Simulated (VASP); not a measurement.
# How much does the functional matter? Screened Coulomb integrals of an active space by constrained RPA, molecules with chlorine

VASP 6.6.1; each system has one starting cell and one k mesh. ENCUT: 350 to 420 eV. Target states: HOMO and LUMO; Empty bands asked for: 120; Cutoff of the response function (eV): 90.

LDA runs on LDA potentials, the others on PBE ones.

Screened Coulomb integral, mean over all pairs of target states (eV):

| System | LDA | PBE | HSE06 | PBE0 | r2SCAN |
|---|---|---|---|---|---|
| CNH₂Cl (N=CCl) | 8.03 | 8.06 | 8.22 | 8.34 | 8.29 |
| SiNH₂Cl (N[Si]Cl) | 6.57 | 6.59 | 6.86 | 7.04 | 6.83 |
| SnHSCl ([SH][Sn][Cl]) | 5.34 | 5.35 | 5.65 | 5.90 | 5.57 |
| BH₂SCl (SBCl) | 6.82 | 6.84 | 7.01 | 7.15 | 7.02 |
| InCl₃ ([Cl][In]([Cl])[Cl]) | 5.28 | 5.27 | 5.47 | 5.62 | 5.48 |
| BH₂SeCl (ClB[SeH]) | 6.43 | 6.44 | 6.68 | 6.85 | 6.66 |
| BBrCl₂ (ClB(Cl)Br) | 6.00 | 6.03 | 6.29 | 6.47 | 6.22 |
| GeBrCl ([Cl][Ge][Br]) | 5.52 | 5.53 | 5.88 | 6.14 | 5.78 |
| BICl₂ (ClB(Cl)I) | 5.57 | 5.59 | 5.86 | 6.08 | 5.79 |

HSE06 above PBE for every system; PBE0 above PBE for every system; r2SCAN above PBE for every system.

Bare Coulomb integral, mean over all pairs (eV):

| System | LDA | PBE | HSE06 | PBE0 | r2SCAN |
|---|---|---|---|---|---|
| CNH₂Cl (N=CCl) | 11.68 | 11.69 | 11.33 | 11.27 | 11.69 |
| SiNH₂Cl (N[Si]Cl) | 9.05 | 9.06 | 9.06 | 9.05 | 9.16 |
| SnHSCl ([SH][Sn][Cl]) | 7.62 | 7.63 | 7.69 | 7.69 | 7.70 |
| BH₂SCl (SBCl) | 9.09 | 9.10 | 9.04 | 9.03 | 9.14 |
| InCl₃ ([Cl][In]([Cl])[Cl]) | 7.18 | 7.15 | 7.12 | 7.11 | 7.22 |
| BH₂SeCl (ClB[SeH]) | 8.94 | 8.96 | 8.93 | 8.93 | 8.98 |
| BBrCl₂ (ClB(Cl)Br) | 8.41 | 8.43 | 8.46 | 8.45 | 8.45 |
| GeBrCl ([Cl][Ge][Br]) | 8.12 | 8.13 | 8.20 | 8.20 | 8.21 |
| BICl₂ (ClB(Cl)I) | 8.12 | 8.13 | 8.15 | 8.15 | 8.15 |

Limits: the molecule sits in a small periodic box, whose images bear on all the integrals, and no larger one was tried.

## Input for GeBrCl ([Cl][Ge][Br]) under HSE06

INCAR.step1:
```
ALGO     = Normal         # electronic algorithm
EDIFF    = 1E-7           # SCF threshold, eV
ENCUT    = 420            # plane-wave cutoff, eV
GGA      = PE             # functional
HFSCREEN = 0.2            # screening, 1/A
ISMEAR   = -1             # smearing method
LASPH    = T              # aspherical terms in the spheres
LCHARG   = F              # write CHGCAR
LHFCALC  = T              # exact exchange
LWAVE    = T              # write WAVECAR
NELM     = 150            # most SCF steps
PREC     = Accurate       # precision mode
SIGMA    = 0.02           # smearing width, eV
```

INCAR.step2, as INCAR.step1 but for:
```
- ALGO = Normal
- NELM = 150
+ ALGO = Exact
+ LOPTICS = T
+ NBANDS = 134
+ NELM = 1
```

INCAR.step3:
```
ALGO     = CRPA           # electronic algorithm
ENCUT    = 420            # plane-wave cutoff, eV
ENCUTGW  = 90             # cutoff of the response function
GGA      = PE             # functional
HFSCREEN = 0.2            # screening, 1/A
ISMEAR   = -1             # smearing method
LASPH    = T              # aspherical terms in the spheres
LCHARG   = F              # write CHGCAR
LHFCALC  = T              # exact exchange
LOCALIZED_BASIS= BLOCH        
LWAVE    = F              # write WAVECAR
NBANDS   = 136            # bands
NCRPA_BANDS= 14 15        
NTARGET_STATES= 14 15        
PREC     = Accurate       # precision mode
PRECFOCK = Fast         
SIGMA    = 0.02           # smearing width, eV
```

KPOINTS:
```
k-points
0
Gamma
  1 1 1
```

POSCAR:
```
GeBrCl
1.0
    6.2700000000      0.0000000000      0.0000000000
    0.0000000000      8.4600000000      0.0000000000
    0.0000000000      0.0000000000      5.8500000000
Cl Ge Br
1 1 1
Direct
    0.6006060500      0.7044858100      0.5727521400
    0.3984210500      0.5203841600      0.4272478600
    0.6015789500      0.2955141900      0.5113846200
```

Commands (each step's output is kept before the next begins):
```
cat potpaw_PBE.64/Cl_GW/POTCAR potpaw_PBE.64/Ge_d_GW/POTCAR potpaw_PBE.64/Br_GW/POTCAR > POTCAR
cp INCAR.step1 INCAR
mpirun -np 4 vasp_std > vasp.out
cp INCAR.step2 INCAR
mpirun -np 4 vasp_std > vasp.out
cp INCAR.step3 INCAR
mpirun -np 4 vasp_std > vasp.out
```

Time and hardware: 45 timed runs behind this (inputs of 3 to 5 atoms) needed 3.7 to 20 min of wall time each (median 9.1 min), on 4 MPI ranks of AMD EPYC 9R45 (Zen 5) or Intel Xeon Platinum 8488C (Sapphire Rapids). The hosts were shared with other jobs.
